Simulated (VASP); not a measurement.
# Band-edge properties of BiB (Fm-3m)

Aim: the gap of BiB, the masses at its band edges and their response to strain. The cell is generated by rule, not measured, and may not be a known phase.

Program: VASP 6.6.1. Level of theory: PBE; plane waves and PAW (B, Bi_d), in the first sound run; inputs show where later runs differ. Results are calculated unless marked as measured.

Most raw output is cut from this account.

The structure was built from a prototype and need not be the compound's stable phase.

### Step 1. The structure

Symmetry: Fm-3m, No. 225, cubic system. The conventional cell has a = 5.200 Å, b = 5.200 Å, c = 5.200 Å, α = 90.00°, β = 90.00°, γ = 90.00°. Nearest to B lie 6 Bi at 2.60 Å. Bi has 6 B at 2.60 Å nearest. Farther neighbours are not listed.

### Step 2. Relaxation of the atoms

The cell is kept as given; the atoms are relaxed first, so that no residual force shifts the band edges.

Contents of INCAR:

```
SYSTEM = BiB
PREC = Accurate
ENCUT = 420
EDIFF = 1E-06
NELM = 100
ISMEAR = 0
SIGMA = 0.02
LREAL = .FALSE.
ALGO = Normal
GGA = PE
NBANDS = 15
LORBIT = 11
LWAVE = .FALSE.
LCHARG = .FALSE.
KPAR = 4
IBRION = 2
NSW = 40
ISIF = 2
EDIFFG = -0.005
```

Contents of POSCAR:

```
BiB
1.0
    0.0000000000      2.6000000000      2.6000000000
    2.6000000000      0.0000000000      2.6000000000
    2.6000000000      2.6000000000      0.0000000000
B Bi
1 1
Direct
    0.0000000000      0.0000000000      0.0000000000
    0.5000000000      0.5000000000      0.5000000000
```

Contents of KPOINTS:

```
Automatic mesh
0
Gamma
10 10 10
0 0 0
```

The projector-augmented-wave data sets are B and Bi_d (PBE family, release 64).

Run with:

```bash
mpirun -np 4 vasp_std
```

Wall time 8.2 s (4 MPI ranks of AMD EPYC 7R43, shared host); peak memory 0.49 GiB; 30 s of CPU time.

The run keeps the 48 symmetry operations of its start, so it cannot find a distortion of lower symmetry.

The forces vanish from the start, and no atom moves.

Numbers from this step:

* SCF cycles: 13
* electrons: 18
* bands: 15
* irreducible k-points: 47
* symmetry operations: 48
* free energy (TOTEN): -8.162 eV
* energy at zero smearing: -8.161 eV
* Fermi energy: 8.623 eV
* pressure: 3.901 GPa
* metallic: yes

### Step 3. Bands on a dense mesh

A dense even mesh and a path are solved together, since either alone can miss a band edge.

INCAR: that of step 2 with these lines changed.

```diff
@@ -10,3 +10,3 @@
 GGA = PE
-NBANDS = 15
+NBANDS = 21
 LORBIT = 11
@@ -15,5 +15,2 @@
 KPAR = 4
-IBRION = 2
-NSW = 40
 ISIF = 2
-EDIFFG = -0.005
```

POSCAR is that of step 2.

Contents of KPOINTS:

```
Automatic mesh
0
Gamma
14 14 14
0 0 0
```

Contents of KPOINTS_OPT:

```
Line mode
24
Line-mode
Reciprocal
  0.00000000   0.00000000   0.00000000 GAMMA
  0.50000000   0.00000000   0.50000000 X

  0.50000000   0.00000000   0.50000000 X
  0.50000000   0.25000000   0.75000000 W

  0.50000000   0.25000000   0.75000000 W
  0.37500000   0.37500000   0.75000000 K

  0.37500000   0.37500000   0.75000000 K
  0.00000000   0.00000000   0.00000000 GAMMA

  0.00000000   0.00000000   0.00000000 GAMMA
  0.50000000   0.50000000   0.50000000 L

  0.50000000   0.50000000   0.50000000 L
  0.62500000   0.25000000   0.62500000 U

  0.62500000   0.25000000   0.62500000 U
  0.50000000   0.25000000   0.75000000 W

  0.50000000   0.25000000   0.75000000 W
  0.50000000   0.50000000   0.50000000 L

  0.50000000   0.50000000   0.50000000 L
  0.37500000   0.37500000   0.75000000 K

  0.62500000   0.25000000   0.62500000 U
  0.50000000   0.00000000   0.50000000 X
```

Run with:

```bash
mpirun -np 4 vasp_std
```

It took 45 s on 4 MPI ranks; peak memory 0.77 GiB.

This step gave:

```yaml
bands: 21
irreducible_k_points: 104
free_energy_toten: -8.174 eV
energy_at_zero_smearing: -8.174 eV
fermi_energy: 8.617 eV
pressure: 4.001 GPa
```

The electronic bands at the labelled points (eV, zero at the Fermi level; # counts the bands kept):

| point | #1 | #2 | #3 | #4 | #5 | #6 | #7 |
| --- | --- | --- | --- | --- | --- | --- | --- |
| Γ | -0.07 | -0.07 | -0.07 | 0.46 | 6.87 | 6.87 | 6.87 |
| 0.48 of the way | -3.26 | -1.63 | -1.63 | -0.14 | 5.25 | 5.95 | 7.17 |
| X | -6.35 | -3.95 | -2.97 | -2.97 | 4.04 | 8.78 | 8.78 |
| 0.52 of the way | -5.96 | -5.58 | -3.76 | -0.41 | 5.21 | 6.70 | 8.85 |
| W | -6.28 | -5.00 | -5.00 | 2.18 | 3.97 | 7.25 | 7.25 |
| 0.52 of the way | -6.52 | -5.49 | -3.56 | 0.77 | 5.15 | 6.45 | 8.17 |
| K | -6.64 | -5.63 | -2.12 | -0.77 | 5.79 | 6.73 | 8.41 |
| 0.52 of the way | -4.90 | -2.28 | 1.25 | 2.57 | 2.89 | 4.11 | 6.09 |
| Γ | -0.07 | -0.07 | -0.07 | 0.46 | 6.87 | 6.87 | 6.87 |
| 0.52 of the way | -5.03 | 0.23 | 0.23 | 2.66 | 4.13 | 4.13 | 4.29 |
| L | -8.51 | 1.08 | 1.08 | 1.99 | 1.99 | 2.95 | 3.07 |
| 0.48 of the way | -8.02 | -2.50 | -0.69 | 0.55 | 4.25 | 4.74 | 6.74 |
| U | -6.64 | -5.63 | -2.12 | -0.77 | 5.79 | 6.73 | 8.41 |
| 0.48 of the way | -6.52 | -5.49 | -3.56 | 0.77 | 5.15 | 6.45 | 8.17 |
| W | -6.28 | -5.00 | -5.00 | 2.18 | 3.97 | 7.25 | 7.25 |
| 0.48 of the way | -7.75 | -2.90 | -2.52 | 1.93 | 3.09 | 6.32 | 7.22 |
| L | -8.51 | 1.08 | 1.08 | 1.99 | 1.99 | 2.95 | 3.07 |
| 0.48 of the way | -8.02 | -2.50 | -0.69 | 0.55 | 4.25 | 4.74 | 6.74 |
| K | -6.64 | -5.63 | -2.12 | -0.77 | 5.79 | 6.73 | 8.41 |
| jump to U | -6.64 | -5.63 | -2.12 | -0.77 | 5.79 | 6.73 | 8.41 |
| 0.52 of the way | -6.18 | -5.17 | -2.77 | -1.94 | 4.58 | 8.21 | 8.55 |
| X | -6.35 | -3.95 | -2.97 | -2.97 | 4.04 | 8.78 | 8.78 |

Of the projections kept (B, Bi), the largest for each band there; the rest of the weight can lie on other orbitals:

```csv
point,#1,#2,#3,#4,#5,#6,#7
Γ,B 0.60,B 0.60,B 0.60,B 0.59,Bi 0.77,Bi 0.77,Bi 0.77
X,Bi 0.69,B 0.69,Bi 0.59,Bi 0.59,Bi 1.00,B 0.52,B 0.52
W,B 0.72,Bi 0.67,Bi 0.67,B 0.76,Bi 0.78,B 0.77,B 0.77
K,B 0.65,Bi 0.68,Bi 0.58,B 0.52,B 0.69,Bi 0.57,Bi 0.71
Γ,B 0.60,B 0.60,B 0.60,B 0.59,Bi 0.77,Bi 0.77,Bi 0.77
L,B 0.57,B 0.83,B 0.83,Bi 1.00,Bi 1.00,B 0.62,B 0.50
```

At 4.0 GPa the cell is away from the equilibrium volume of this level: left free, it would expand.

### Step 4. Bands with spin-orbit coupling

This step: PBE, spin-orbit coupling; plane waves and PAW (B, Bi_d); invented cell (VASP 6.6.1).

Spin-orbit coupling can split and shift the band edges, more so for heavy elements, so the bands are solved again with spinors.

INCAR: that of step 3 with these lines changed.

```diff
@@ -10,3 +10,8 @@
 GGA = PE
-NBANDS = 21
+LNONCOLLINEAR = .TRUE.
+MAGMOM = 0 0 0 0 0 0
+NBANDS = 30
+GGA_COMPAT = .FALSE.
+LASPH = .TRUE.
+LSORBIT = .TRUE.
 LORBIT = 11
```

POSCAR is that of step 3.

Contents of KPOINTS:

```
Automatic mesh
0
Gamma
10 10 10
0 0 0
```

KPOINTS_OPT: that of step 3 with these lines changed.

```diff
@@ -1,3 +1,3 @@
 Line mode
-24
+16
 Line-mode
```

Run with:

```bash
mpirun -np 4 vasp_ncl
```

The job ended after 84 s (4 MPI ranks; peak memory 1 GiB; 5.5 min of CPU time).

LASPH is on here and off in scalar runs of this session, so a comparison with those holds both changes.

Numbers from this step:

```
SCF cycles              : 12
bands                   : 30
irreducible k-points    : 47
free energy (TOTEN)     : -8.842 eV
energy at zero smearing : -8.841 eV
Fermi energy            : 8.593 eV
pressure                : 4.697 GPa
```

The spin moment in the PAW sphere vanishes on all atoms.

On-site spin-orbit energy by atom:

```csv
atom,on-site spin-orbit energy (eV)
B1,0.00
Bi2,-1.43
```

The electronic bands at the labelled points (eV, zero at the Fermi level; # counts the bands kept):

```csv
point,#1,#2,#3,#4,#5,#6,#7,#8
Γ,-0.88,-0.88,0.17,0.17,0.17,0.17,0.46,0.46
0.47 of the way,-3.31,-3.31,-2.05,-2.05,-1.27,-1.27,0.09,0.09
X,-6.46,-6.46,-3.96,-3.96,-3.33,-3.33,-2.64,-2.64
0.47 of the way,-6.21,-6.21,-5.40,-5.40,-3.62,-3.62,-0.76,-0.76
W,-6.40,-6.40,-5.34,-5.34,-4.69,-4.69,2.17,2.17
0.53 of the way,-6.63,-6.63,-5.54,-5.54,-3.51,-3.51,0.70,0.70
K,-6.75,-6.75,-5.66,-5.66,-2.16,-2.16,-0.75,-0.75
0.53 of the way,-4.86,-4.86,-2.29,-2.29,1.19,1.19,2.34,2.34
Γ,-0.88,-0.88,0.17,0.17,0.17,0.17,0.46,0.46
0.53 of the way,-5.21,-5.21,-0.17,-0.17,0.43,0.43,2.56,2.56
L,-8.57,-8.57,0.85,0.85,1.01,1.01,1.09,1.09
0.47 of the way,-8.11,-8.11,-2.54,-2.54,-0.67,-0.67,0.59,0.59
U,-6.75,-6.75,-5.66,-5.66,-2.16,-2.16,-0.75,-0.75
0.47 of the way,-6.63,-6.63,-5.54,-5.54,-3.51,-3.51,0.70,0.70
W,-6.40,-6.40,-5.34,-5.34,-4.69,-4.69,2.17,2.17
0.53 of the way,-7.96,-7.96,-2.73,-2.73,-1.97,-1.97,1.86,1.86
L,-8.57,-8.57,0.85,0.85,1.01,1.01,1.09,1.09
0.47 of the way,-8.11,-8.11,-2.54,-2.54,-0.67,-0.67,0.59,0.59
K,-6.75,-6.75,-5.66,-5.66,-2.16,-2.16,-0.75,-0.75
jump to U,-6.75,-6.75,-5.66,-5.66,-2.16,-2.16,-0.75,-0.75
0.47 of the way,-6.30,-6.30,-5.33,-5.33,-2.79,-2.79,-1.75,-1.75
X,-6.46,-6.46,-3.96,-3.96,-3.33,-3.33,-2.64,-2.64
```

Of the projections kept (B, Bi), the largest for each band there; the rest of the weight can lie on other orbitals:

```csv
point,#1,#2,#3,#4,#5,#6,#7,#8
Γ,Bi 0.55,Bi 0.55,B 0.66,B 0.66,B 0.66,B 0.66,B 0.59,B 0.59
X,Bi 0.70,Bi 0.70,B 0.69,B 0.69,Bi 0.61,Bi 0.61,Bi 0.55,Bi 0.55
W,B 0.67,B 0.67,Bi 0.63,Bi 0.63,Bi 0.65,Bi 0.65,B 0.76,B 0.76
K,B 0.61,B 0.61,Bi 0.65,Bi 0.65,Bi 0.58,Bi 0.58,B 0.53,B 0.53
Γ,Bi 0.55,Bi 0.55,B 0.66,B 0.66,B 0.66,B 0.66,B 0.59,B 0.59
L,B 0.57,B 0.57,Bi 0.93,Bi 0.93,B 0.83,B 0.83,B 0.84,B 0.84
```

### Step 5. Orbitals for bands with HSE06

This step: PBE; plane waves and PAW (B, Bi_d); invented cell (VASP 6.6.1).

The hybrid starts from PBE orbitals, which saves many expensive cycles.

Contents of INCAR:

```
SYSTEM = BiB
PREC = Accurate
ENCUT = 420
EDIFF = 1E-05
NELM = 100
ISMEAR = 0
SIGMA = 0.02
LREAL = .FALSE.
ALGO = Normal
GGA = PE
NBANDS = 15
LORBIT = 11
LWAVE = .TRUE.
LCHARG = .FALSE.
KPAR = 4
```

POSCAR is that of step 4.

Contents of KPOINTS:

```
Automatic mesh
0
Gamma
6 6 6
0 0 0
```

Run with:

```bash
mpirun -np 4 vasp_std
```

Elapsed: 3.2 s, on 4 MPI ranks; peak memory 0.48 GiB.

The k-mesh is coarse for a metal.

This step gave:

```
SCF cycles              : 11
bands                   : 15
irreducible k-points    : 16
free energy (TOTEN)     : -8.144 eV
energy at zero smearing : -8.144 eV
Fermi energy            : 8.646 eV
pressure                : 4.312 GPa
```

The run ends at a pressure of 4.31 GPa.

### Step 6. Bands with HSE06

This step: HSE06; plane waves and PAW (B, Bi_d); invented cell (VASP 6.6.1).

A quarter of screened exact exchange corrects much of the semilocal gap error; its cost forces a coarser mesh.

Contents of INCAR:

```
SYSTEM = BiB
PREC = Accurate
ENCUT = 420
EDIFF = 1E-06
NELM = 100
ISMEAR = 0
SIGMA = 0.02
LREAL = .FALSE.
ALGO = Normal
LHFCALC = .TRUE.
AEXX = 0.25
GGA = PE
HFSCREEN = 0.2
LASPH = .TRUE.
NBANDS = 15
PRECFOCK = Fast
LORBIT = 11
LWAVE = .FALSE.
LCHARG = .FALSE.
KPAR = 4
ISIF = 2
```

POSCAR is that of step 5.

KPOINTS is that of step 5.

KPOINTS_OPT: that of step 4 with these lines changed.

```diff
@@ -1,3 +1,3 @@
 Line mode
-16
+8
 Line-mode
```

The WAVECAR or CHGCAR of an earlier step is read.

Run with:

```bash
mpirun -np 4 vasp_std
```

The job ended after 14 min (4 MPI ranks; peak memory 0.99 GiB; 54 min of CPU time).

The PAW data sets were made with PBE, which is usual practice but a small mismatch for other functionals.

This step gave:

* SCF cycles: 8
* free energy (TOTEN): -9.379 eV
* energy at zero smearing: -9.379 eV
* Fermi energy: 8.547 eV
* pressure: 1.607 GPa

Electronic bands along the path, in eV, zero at the Fermi level; # counts the bands kept:

| point | #1 | #2 | #3 | #4 | #5 | #6 | #7 |
| --- | --- | --- | --- | --- | --- | --- | --- |
| Γ | -0.15 | -0.13 | -0.11 | 0.62 | 7.67 | 7.67 | 7.67 |
| 0.43 of the way | -3.42 | -1.68 | -1.67 | 0.69 | 5.90 | 6.08 | 7.87 |
| X | -7.26 | -4.65 | -3.45 | -3.45 | 4.34 | 9.85 | 9.85 |
| 0.43 of the way | -6.96 | -6.23 | -4.09 | -1.16 | 5.26 | 8.17 | 10.14 |
| W | -7.40 | -5.74 | -5.74 | 2.57 | 4.38 | 7.99 | 7.99 |
| 0.57 of the way | -7.66 | -6.32 | -3.91 | 0.66 | 5.94 | 7.07 | 9.19 |
| K | -7.77 | -6.46 | -2.46 | -0.89 | 6.42 | 7.54 | 9.20 |
| 0.57 of the way | -5.09 | -2.25 | 1.28 | 3.30 | 3.56 | 4.49 | 6.70 |
| Γ | -0.15 | -0.13 | -0.11 | 0.62 | 7.67 | 7.67 | 7.67 |
| 0.57 of the way | -6.37 | 0.30 | 0.31 | 3.12 | 4.24 | 4.24 | 4.66 |
| L | -9.85 | 1.22 | 1.22 | 2.18 | 2.18 | 3.34 | 3.58 |
| 0.43 of the way | -9.41 | -2.41 | -0.61 | 0.81 | 4.44 | 5.12 | 7.18 |
| U | -7.77 | -6.46 | -2.46 | -0.89 | 6.42 | 7.54 | 9.20 |
| 0.43 of the way | -7.66 | -6.32 | -3.91 | 0.66 | 5.94 | 7.07 | 9.19 |
| W | -7.40 | -5.74 | -5.74 | 2.57 | 4.38 | 7.99 | 7.99 |
| 0.43 of the way | -8.83 | -3.73 | -3.35 | 2.31 | 3.55 | 7.44 | 8.28 |
| L | -9.85 | 1.22 | 1.22 | 2.18 | 2.18 | 3.34 | 3.58 |
| 0.43 of the way | -9.41 | -2.41 | -0.61 | 0.81 | 4.44 | 5.12 | 7.18 |
| K | -7.77 | -6.46 | -2.46 | -0.89 | 6.42 | 7.54 | 9.20 |
| jump to U | -7.77 | -6.46 | -2.46 | -0.89 | 6.42 | 7.54 | 9.20 |
| 0.57 of the way | -7.11 | -5.87 | -3.27 | -2.40 | 4.83 | 9.33 | 9.61 |
| X | -7.26 | -4.65 | -3.45 | -3.45 | 4.34 | 9.85 | 9.85 |

Of the projections kept (B, Bi), the largest for each band there; the rest of the weight can lie on other orbitals:

| point | #1 | #2 | #3 | #4 | #5 | #6 | #7 |
| --- | --- | --- | --- | --- | --- | --- | --- |
| Γ | B 0.58 | B 0.58 | B 0.58 | B 0.57 | Bi 0.77 | Bi 0.77 | Bi 0.77 |
| X | Bi 0.70 | B 0.66 | Bi 0.60 | Bi 0.60 | Bi 1.00 | B 0.52 | B 0.52 |
| W | B 0.72 | Bi 0.67 | Bi 0.67 | B 0.74 | Bi 0.78 | B 0.74 | B 0.74 |
| K | B 0.65 | Bi 0.69 | Bi 0.59 | B 0.50 | B 0.67 | Bi 0.58 | Bi 0.69 |
| Γ | B 0.58 | B 0.58 | B 0.58 | B 0.57 | Bi 0.77 | Bi 0.77 | Bi 0.77 |
| L | B 0.58 | B 0.82 | B 0.82 | Bi 1.00 | Bi 1.00 | B 0.61 | Bi 0.53 |

### Step 7. What came out

| Property | Result |
| --- | --- |
| gap, PBE | none |
| gap with spin-orbit coupling | none |
| gap, HSE06 without spin-orbit coupling | none |

At this level the bands overlap or touch. Masses were not obtained, since there is no gap at this level. The strain response was not obtained, since there is no gap at this level.

[Lines on the potential files, build, host, timing and source positions are cut from VASP's logs without a mark.]

[Logs are printed without paths, hosts, clocks, repeated set-up lines and the standing remarks that a program may print on its own settings, such as how far it seeks lower states.]

[Hosts, paths, dates, database ids (printed as entryN), source tags and the programs' standing remarks are cut or masked in the printed files.]

[In band tables of VASP the shares of atoms and orbitals are scaled to a sum of 1 inside the atoms' spheres.]
